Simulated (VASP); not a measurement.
ZrS2 (space group P-3m1): the band gap from VASP (plane waves, PAW) at several levels of theory. Gaps are without spin-orbit coupling. Each level names its cell: its own relaxed one, PBE's, or the starting one. A gap is the smallest over the k-mesh and a band path; hybrids may have named points in place of the path, and GW has the mesh alone. mBJ is a potential without an energy functional, so only the levels count. Without a dispersion term in the relaxation, distances and binding between the weakly bound layers, chains or molecules are unreliable, and so is what depends on them.

| level | band gap (eV) |
|---|---|
| LDA (own cell) | 0.46 |
| mBJ (TB09) (PBE cell) | 1.75 |

The two rows differ in cell as well as in level: c is 5.64 Å in LDA's own cell and 6.40 Å in PBE's, where the layers lie further apart. The difference between the gaps is therefore not due to the level of theory alone.

The cell of the LDA (own cell) run:

```cif
data_S2Zr
_chemical_formula_sum 'Zr1 S2'
_space_group_name_H-M_alt 'P-3m1'
_space_group_IT_number 164
_space_group_name_Hall '-P 3 2"'
_cell_length_a 3.59980
_cell_length_b 3.59980
_cell_length_c 5.64323
_cell_angle_alpha 90.000
_cell_angle_beta 90.000
_cell_angle_gamma 120.000
loop_
_atom_site_label
_atom_site_type_symbol
_atom_site_symmetry_multiplicity
_atom_site_Wyckoff_symbol
_atom_site_fract_x
_atom_site_fract_y
_atom_site_fract_z
_atom_site_occupancy
Zr1 Zr 1 a 0.00000 0.00000 0.00000 1
S1 S 2 d 0.33333 0.66667 0.25714 1
```

Only levels that ran to the end are used. Left out are those held back, those with too coarse a band path, GW runs whose mesh misses a band edge, hybrids' fits of cells that aren't cubic and levels without matching references; a question may draw on a part of the rest.

The structure comes from a computed database's ZrS2 entry (P-3m1); how it stands against other phases isn't given here.
